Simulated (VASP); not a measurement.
# CdSe: GW quasiparticle gap, part 2 of 4

Wanted: how far GW moves the Kohn-Sham levels of CdSe. The cell is of the zinc-blende type, one of the forms listed for this formula. The start joins lattice constants measured in a paper with the fractional positions of a database entry.

VASP 6.6.1, plane waves and PAW; the level of theory is named at each step.

So far. Step 2 (Relaxation): The forces stay under 1e-4 eV/Å.

### 3. Ground state, k-mesh 4×4×4

This step: PBE; plane waves and PAW (Cd_GW, Se_GW) (VASP 6.6.1).

The orbitals come from a self-consistent PBE run with a tight EDIFF and a narrow smearing. KPOINTS_OPT adds the bands along a path, which shows whether the mesh holds the band edges.

INCAR

```
SYSTEM = CdSe
PREC = Accurate
ENCUT = 300
EDIFF = 1E-08
NELM = 100
ISMEAR = 0
SIGMA = 0.01
LREAL = .FALSE.
ALGO = Normal
GGA = PE
NBANDS = 15
LORBIT = 11
LWAVE = .TRUE.
LCHARG = .FALSE.
KPAR = 8
```

POSCAR

```
CdSe
1.0
    0.0000000000      3.0250000000      3.0250000000
    3.0250000000      0.0000000000      3.0250000000
    3.0250000000      3.0250000000      0.0000000000
Cd Se
1 1
Direct
    0.0000000000      0.0000000000      0.0000000000
    0.7500000000      0.7500000000      0.7500000000
```

KPOINTS

```
Automatic mesh
0
Gamma
4 4 4
0 0 0
```

KPOINTS_OPT

```
Line mode
12
Line-mode
Reciprocal
  0.00000000   0.00000000   0.00000000 GAMMA
  0.50000000   0.00000000   0.50000000 X

  0.50000000   0.00000000   0.50000000 X
  0.50000000   0.25000000   0.75000000 W

  0.50000000   0.25000000   0.75000000 W
  0.37500000   0.37500000   0.75000000 K

  0.37500000   0.37500000   0.75000000 K
  0.00000000   0.00000000   0.00000000 GAMMA

  0.00000000   0.00000000   0.00000000 GAMMA
  0.50000000   0.50000000   0.50000000 L

  0.50000000   0.50000000   0.50000000 L
  0.62500000   0.25000000   0.62500000 U

  0.62500000   0.25000000   0.62500000 U
  0.50000000   0.25000000   0.75000000 W

  0.50000000   0.25000000   0.75000000 W
  0.50000000   0.50000000   0.50000000 L

  0.50000000   0.50000000   0.50000000 L
  0.37500000   0.37500000   0.75000000 K

  0.62500000   0.25000000   0.62500000 U
  0.50000000   0.00000000   0.50000000 X
```

The projector-augmented-wave data sets are Cd_GW and Se_GW (PBE family, release 64).

Launch:

```
$ mpirun -np 8 vasp_std
```

Output:

```text
[banner, memory and clock lines left out]
running    8 mpi-ranks, on    1 nodes
 distrk:  each k-point on    1 cores,    8 groups
 distr:  one band on    1 cores,    1 groups

 POSCAR found type information on POSCAR CdSe
 POSCAR found :  2 types and       2 ions
 [... a notice as in an earlier step ...]

 LDA part: xc-table for (Slater+PW92), standard interpolation
 POSCAR, INCAR and KPOINTS ok, starting setup
 FFT: planning ... GRIDC
 FFT: planning ... GRID_SOFT
 FFT: planning ... GRID
 WAVECAR not read
 entering main loop
       N       E                     dE             d eps       ncg     rms          rms(c)
DAV:   1     0.650020947917E+02    0.65002E+02   -0.69024E+03   280   0.741E+02
DAV:   2    -0.265107114687E+01   -0.67653E+02   -0.65351E+02   346   0.221E+02
DAV:   3    -0.576146305422E+01   -0.31104E+01   -0.31015E+01   315   0.464E+01
DAV:   4    -0.583308681129E+01   -0.71624E-01   -0.71617E-01   348   0.645E+00
DAV:   5    -0.583469954662E+01   -0.16127E-02   -0.16127E-02   322   0.856E-01    0.636E+00
DAV:   6    -0.546050997349E+01    0.37419E+00   -0.50971E-01   289   0.903E+00    0.493E+00
DAV:   7    -0.543317639585E+01    0.27334E-01   -0.24156E-01   304   0.322E+00    0.181E+00
DAV:   8    -0.543293198296E+01    0.24441E-03   -0.25063E-02   320   0.184E+00    0.292E-01
DAV:   9    -0.543289242891E+01    0.39554E-04   -0.35973E-03   268   0.825E-01    0.650E-02
DAV:  10    -0.543282988076E+01    0.62548E-04   -0.38164E-04   347   0.262E-01    0.392E-02
DAV:  11    -0.543288119190E+01   -0.51311E-04   -0.13452E-04   277   0.983E-02    0.110E-02
DAV:  12    -0.543288016939E+01    0.10225E-05   -0.13138E-05   352   0.424E-02    0.360E-03
DAV:  13    -0.543288073824E+01   -0.56885E-06   -0.40323E-06   268   0.191E-02    0.306E-03
DAV:  14    -0.543288078099E+01   -0.42752E-07   -0.32525E-07   369   0.524E-03    0.519E-04
DAV:  15    -0.543288085387E+01   -0.72876E-07   -0.17672E-08   257   0.157E-03    0.406E-04
DAV:  16    -0.543288085077E+01    0.31027E-08   -0.29803E-09   218   0.575E-04
   1 F= -.54328809E+01 E0= -.54328809E+01  d E =-.457576E-52
 Start KPOINTS_OPT (optional k-point list driver)
k-point batch [1-8\120]
       N       E                     dE             ncg
DAV:   1     0.797496468327E+02   -0.59896E+03      256
DAV:   2    -0.510516977001E+03   -0.59027E+03      338
DAV:   3    -0.539053995961E+03   -0.28537E+02      310
DAV:   4    -0.539555812275E+03   -0.50182E+00      346
DAV:   5    -0.539567945535E+03   -0.12133E-01      331
DAV:   6    -0.539568086688E+03   -0.14115E-03      346
DAV:   7    -0.539568089478E+03   -0.27903E-05      344
DAV:   8    -0.539568089537E+03   -0.58980E-07      354
DAV:   9    -0.539568089538E+03   -0.12625E-08      218
[...]
k-point batch [113-120\120]
       N       E                     dE             ncg
DAV:   1    -0.892069687883E+02   -0.39079E+04      304
DAV:   2    -0.580965598042E+03   -0.49176E+03      331
DAV:   3    -0.602439123493E+03   -0.21474E+02      367
DAV:   4    -0.602662075674E+03   -0.22295E+00      324
DAV:   5    -0.602669886968E+03   -0.78113E-02      367
DAV:   6    -0.602669923663E+03   -0.36695E-04      331
DAV:   7    -0.602669924578E+03   -0.91557E-06      388
DAV:   8    -0.602669924583E+03   -0.47628E-08      284
 writing wavefunctions
```

Wall time 11 s (8 MPI ranks of AMD EPYC 7R43, shared host); peak memory 0.91 GiB.

Parts of OUTCAR (step 3):

```text
The static configuration has the point symmetry T_d .

 Found      8 irreducible k-points:

   k-points           NKPTS =      8   k-points in BZ     NKDIM =      8   number of bands    NBANDS=     15

   dimension x,y,z NGX =    24 NGY =   24 NGZ =   24
   dimension x,y,z NGXF=    48 NGYF=   48 NGZF=   48

   ENCUT  =  300.0 eV  22.05 Ry    4.70 a.u.   6.04  6.04  6.04*2*pi/ulx,y,z

   NELECT =      18.0000    total number of electrons

 E-fermi :   2.3966

 k-point     1 :       0.0000    0.0000    0.0000
  band No.  band energies     occupation
    ...
      5      -5.3189      2.00000
      6      -5.3189      2.00000
      7       2.2907      2.00000
      8       2.2907      2.00000
      9       2.2907      2.00000
     10       2.9022      0.00000
     11       8.2019      0.00000
     12       8.2019      0.00000
     13       8.2019      0.00000
     14      12.1186      0.00000
    ...

 k-point     2 :       0.2500    0.0000    0.0000
  band No.  band energies     occupation
    ...
      5      -5.3166      2.00000
      6      -5.3166      2.00000
      7      -0.4257      2.00000
      8       1.8742      2.00000
      9       1.8742      2.00000
     10       4.5938      0.00000
     11       8.2539      0.00000
     12       8.7307      0.00000
     13       8.7307      0.00000
     14      12.3683      0.00000
    ...

  Total        1.3454331      1.3454331      1.3454331      0.0000000      0.0000000     -0.0000000
  in kB       38.9373638     38.9373638     38.9373638      0.0000000      0.0000000     -0.0000000
  external PRESSURE =      38.9373638 kB  Pullay stress =       0.0000000 kB

  energy-cutoff  :      300.00
  volume of cell :       55.36
      direct lattice vectors                 reciprocal lattice vectors
     0.000000000  3.025000000  3.025000000    -0.165289256  0.165289256  0.165289256
     3.025000000  0.000000000  3.025000000     0.165289256 -0.165289256  0.165289256
     3.025000000  3.025000000  0.000000000     0.165289256  0.165289256 -0.165289256

 POSITION                                       TOTAL-FORCE (eV/Angst)
 -----------------------------------------------------------------------------------
      0.00000      0.00000      0.00000         0.000000     -0.000000     -0.000000
      4.53750      4.53750      4.53750        -0.000000      0.000000      0.000000
 -----------------------------------------------------------------------------------
    total drift:                               -0.000001     -0.000001     -0.000001

  FREE ENERGIE OF THE ION-ELECTRON SYSTEM (eV)
  ---------------------------------------------------
  free  energy   TOTEN  =        -5.4328808508 eV

  energy  without entropy=       -5.4328808508  energy(sigma->0) =       -5.43288085

 total charge
# of ion       s       p       d       f       tot
--------------------------------------------------
    1        0.515   0.422   9.693   0.019  10.649
    2        1.425   2.375   0.023   0.000   3.824
--------------------------------------------------
tot          1.940   2.797   9.716   0.019  14.472

[... 3 parts as in an earlier step ...]

[... 6 further parts left out ...]
```

Numbers from this step:

```yaml
free_energy_toten: -5.433 eV
fermi_energy: 2.397 eV
pressure: 3.894 GPa
least_gap_on_mesh_and_path: 0.6115 eV
least_direct_gap_on_mesh_and_path: 0.6115 eV
```

The highest empty bands on the path are converged less tightly, to about 0.1 eV. Electronic bands along the path, in eV, zero at the valence-band top; v1 is the highest filled band, c1 the lowest empty one:

| point | v4 | v3 | v2 | v1 | c1 | c2 | c3 | c4 |
| --- | --- | --- | --- | --- | --- | --- | --- | --- |
| Γ | -7.61 | 0.00 | 0.00 | 0.00 | 0.61 | 5.91 | 5.91 | 5.91 |
| 0.45 of the way | -7.58 | -2.37 | -0.93 | -0.93 | 3.14 | 4.35 | 7.40 | 7.40 |
| X | -7.23 | -4.17 | -1.91 | -1.91 | 3.09 | 3.76 | 9.16 | 10.29 |
| 0.45 of the way | -7.17 | -4.13 | -2.08 | -2.08 | 3.72 | 4.24 | 8.55 | 8.64 |
| W | -7.10 | -4.08 | -2.30 | -2.29 | 5.08 | 5.20 | 6.47 | 7.59 |
| 0.55 of the way | -7.12 | -4.09 | -2.53 | -1.82 | 4.18 | 5.19 | 7.37 | 8.07 |
| K | -7.14 | -4.11 | -2.60 | -1.57 | 3.69 | 5.17 | 8.29 | 8.61 |
| 0.45 of the way | -7.54 | -3.21 | -1.64 | -0.53 | 3.38 | 5.81 | 6.21 | 6.76 |
| Γ | -7.61 | 0.00 | 0.00 | 0.00 | 0.61 | 5.91 | 5.91 | 5.91 |
| 0.45 of the way | -7.61 | -2.45 | -0.36 | -0.36 | 2.23 | 5.85 | 6.40 | 6.40 |
| L | -7.30 | -4.49 | -0.78 | -0.78 | 2.39 | 6.43 | 6.43 | 7.44 |
| 0.45 of the way | -7.24 | -4.32 | -1.74 | -1.04 | 3.42 | 5.64 | 7.08 | 7.51 |
| U | -7.14 | -4.11 | -2.60 | -1.57 | 3.69 | 5.17 | 8.29 | 8.61 |
| 0.45 of the way | -7.12 | -4.09 | -2.53 | -1.82 | 4.18 | 5.19 | 7.37 | 8.07 |
| W | -7.10 | -4.08 | -2.30 | -2.29 | 5.08 | 5.20 | 6.47 | 7.59 |
| 0.45 of the way | -7.19 | -4.20 | -2.16 | -1.35 | 4.05 | 5.38 | 6.79 | 8.22 |
| L | -7.30 | -4.49 | -0.78 | -0.78 | 2.39 | 6.43 | 6.43 | 7.44 |
| 0.45 of the way | -7.24 | -4.32 | -1.74 | -1.04 | 3.42 | 5.64 | 7.08 | 7.51 |
| K | -7.14 | -4.11 | -2.60 | -1.57 | 3.69 | 5.17 | 8.29 | 8.61 |
| jump to U | -7.14 | -4.11 | -2.60 | -1.57 | 3.69 | 5.17 | 8.29 | 8.61 |
| 0.45 of the way | -7.19 | -4.14 | -2.24 | -1.81 | 3.40 | 4.22 | 8.75 | 9.53 |
| X | -7.23 | -4.17 | -1.91 | -1.91 | 3.09 | 3.76 | 9.16 | 10.29 |

Of the projections kept (Cd, Se), the largest for each band there; the rest of the weight can lie on other orbitals:

| point | v4 | v3 | v2 | v1 | c1 | c2 | c3 | c4 |
| --- | --- | --- | --- | --- | --- | --- | --- | --- |
| Γ | Cd 1.00 | Se 0.79 | Se 0.79 | Se 0.79 | Cd 0.60 | Cd 0.78 | Cd 0.78 | Cd 0.78 |
| X | Cd 0.94 | Cd 0.57 | Se 0.75 | Se 0.75 | Cd 0.69 | Cd 0.67 | Se 0.77 | Cd 0.53 |
| W | Cd 0.93 | Cd 0.53 | Se 0.69 | Se 0.74 | Cd 0.51 | Se 0.62 | Cd 0.70 | Cd 0.50 |
| K | Cd 0.94 | Cd 0.53 | Se 0.70 | Se 0.75 | Cd 0.68 | Se 0.54 | Se 0.71 | Cd 0.53 |
| Γ | Cd 1.00 | Se 0.79 | Se 0.79 | Se 0.79 | Cd 0.60 | Cd 0.78 | Cd 0.78 | Cd 0.78 |
| L | Cd 0.95 | Se 0.54 | Se 0.76 | Se 0.76 | Cd 0.68 | Cd 0.70 | Cd 0.70 | Se 0.75 |

The cell has a gap of 0.611 eV on mesh and path and a pressure of +3.9 GPa, which holds the misfit of the given cell and coordinates with this functional, and any error of cutoff, mesh and data sets. Spin-orbit coupling is left out, which can shift or reorder these edges.

### 4. Empty bands, k-mesh 4×4×4

The next step needs empty bands that the ground-state run didn't converge, so the Hamiltonian is diagonalised exactly for NBANDS bands, in a single step. LOPTICS writes the k-derivatives of the orbitals (WAVEDER), which give the long-wavelength limit of the screening.

INCAR

```
SYSTEM = CdSe
PREC = Accurate
ENCUT = 300
ISMEAR = 0
SIGMA = 0.01
LREAL = .FALSE.
GGA = PE
NBANDS = 128
ALGO = Exact
NELM = 1
LWAVE = .TRUE.
LCHARG = .FALSE.
LOPTICS = .TRUE.
NEDOS = 1000
CSHIFT = 0.1
```

POSCAR is that of step 3.

KPOINTS is that of step 3.

Launch:

```
$ mpirun -np 8 vasp_std
```

Output:

```text
[banner, memory and clock lines left out]
running    8 mpi-ranks, on    1 nodes
 distrk:  each k-point on    8 cores,    1 groups
 distr:  one band on    1 cores,    8 groups

 POSCAR found type information on POSCAR CdSe
 POSCAR found :  2 types and       2 ions
 [... a notice as in an earlier step ...]

 LDA part: xc-table for (Slater+PW92), standard interpolation
 found WAVECAR, reading the header
  number of bands has changed, file:    15 present:   128
  trying to continue reading WAVECAR, but it might fail
 POSCAR, INCAR and KPOINTS ok, starting setup
 FFT: planning ... GRIDC
 FFT: planning ... GRID_SOFT
 FFT: planning ... GRID
 reading WAVECAR
 random initialization beyond band           15
 the WAVECAR file was read successfully
 initial charge from wavefunction
 entering main loop
       N       E                     dE             d eps       ncg     rms          rms(c)
DIA:   1    -0.543288085123E+01   -0.54329E+01    0.00000E+00     0   0.000E+00
   1 F= -.54328809E+01 E0= -.54328809E+01  d E =-.546803E-16
 writing wavefunctions
 optical routines
 imaginary and real dielectric function
 recalculating local potential from charge density
 direction            1
 direction            2
 direction            3
```

It took 5.4 s on 8 MPI ranks; peak memory 0.75 GiB.

OUTCAR, selected parts (step 4):

```text
The static configuration has the point symmetry T_d .

 Found      8 irreducible k-points:

   k-points           NKPTS =      8   k-points in BZ     NKDIM =      8   number of bands    NBANDS=    128

   NELECT =      18.0000    total number of electrons

 E-fermi :   2.3447

 k-point     1 :       0.0000    0.0000    0.0000
  band No.  band energies     occupation
    ...
      5      -5.3189      2.00000
      6      -5.3189      2.00000
      7       2.2906      2.00000
      8       2.2906      2.00000
      9       2.2906      2.00000
     10       2.9022      0.00000
     11       8.2019      0.00000
     12       8.2019      0.00000
     13       8.2019      0.00000
     14      12.1186      0.00000
    ...

 k-point     2 :       0.2500    0.0000    0.0000
  band No.  band energies     occupation
    ...
      5      -5.3165      2.00000
      6      -5.3165      2.00000
      7      -0.4257      2.00000
      8       1.8742      2.00000
      9       1.8742      2.00000
     10       4.5938      0.00000
     11       8.2539      0.00000
     12       8.7307      0.00000
     13       8.7307      0.00000
     14      12.3683      0.00000
    ...

  Total        1.3453113      1.3453113      1.3453113     -0.0000000      0.0000000      0.0000000
  in kB       38.9338403     38.9338403     38.9338403     -0.0000000      0.0000000      0.0000000
  external PRESSURE =      38.9338403 kB  Pullay stress =       0.0000000 kB

 POSITION                                       TOTAL-FORCE (eV/Angst)
 -----------------------------------------------------------------------------------
      0.00000      0.00000      0.00000         0.000000      0.000000      0.000000
      4.53750      4.53750      4.53750        -0.000000     -0.000000     -0.000000
 -----------------------------------------------------------------------------------
    total drift:                               -0.000001     -0.000001     -0.000001

  FREE ENERGIE OF THE ION-ELECTRON SYSTEM (eV)
  ---------------------------------------------------
  free  energy   TOTEN  =        -5.4328808512 eV

  energy  without entropy=       -5.4328808512  energy(sigma->0) =       -5.43288085

 plasma frequency squared (from intraband transitions) (eV^2)
  --------------------------------------------------------------------------------------
       0.000      -0.000       0.000
       0.000       0.000      -0.000
      -0.000      -0.000       0.000

[... 10 parts as in an earlier step ...]

[... 2 further parts left out ...]
```

The gap is read on the k-mesh alone, so it is an upper bound where the band edges lie off the mesh.

A gap read on the k-mesh alone can miss the band edges.

This step gave:

```
gap on the k-mesh              : 0.6116 eV
least direct gap on the k-mesh : 0.6116 eV
```

WAVECAR now holds 128 bands for 18 electrons. Its independent-particle dielectric tensor has xx, yy, zz = 40.0, 40.0, 40.0 on this mesh, which isn't tested for convergence in mesh or bands and lacks local fields. A value this large is set by the few k points at the smallest gap, and it enters the screening of any GW step.

[end of part 2 of 4]

[Lines on the potential files, build, host, timing and source positions are cut from VASP's logs without a mark.]

[Logs are printed without paths, hosts, clocks, repeated set-up lines and the standing remarks that a program may print on its own settings, such as how far it seeks lower states.]

[Hosts, paths, dates, database ids (printed as entryN), source tags and the programs' standing remarks are cut or masked in the printed files.]

[Pressures printed for these runs are not shown converged in the cutoff: they can be off by several GPa and have the wrong sign.]

[In band tables of VASP the shares of atoms and orbitals are scaled to a sum of 1 inside the atoms' spheres.]
